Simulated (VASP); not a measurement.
A cell of Cd (hcp) near equilibrium:

```yaml
crystal:
  lattice:
    - [1.49657, -2.59213, 0.00000]
    - [1.49657, 2.59213, 0.00000]
    - [0.00000, 0.00000, 5.85101]
  atoms:
    - { symbol: Cd, position: [0.33333, 0.66667, 0.25000] }
    - { symbol: Cd, position: [0.66667, 0.33333, 0.75000] }
```

The numbers are results of PBE GGA, VASP's PBE PAW potentials (set 64) (plane waves; VASP), not measurements.

| run | ΔE (meV/atom) | σxx | σyy | σzz | largest shear component, with its sign (GPa) | largest force (eV/Å) |
|---|---|---|---|---|---|---|
| as it is | 0.0 | 0.94 | 0.94 | 1.17 | 0.00 | 0.000 |
| after one change | 17.8 | 3.95 | 5.72 | 1.96 | 0.00 | 0.004 |
Stress is in GPa, positive when the cell is compressed.

Problem. Name the change that produced these shifts.
A. isotropic strain of +1.0 %
B. uniaxial strain of -4.0 % along y
C. isotropic strain of +0.5 %
D. atom 1 (Cd) moved by 0.100 Å along y

Solution. B, uniaxial strain of -4.0 % along y

The crystal is elemental Cd in the hcp structure.
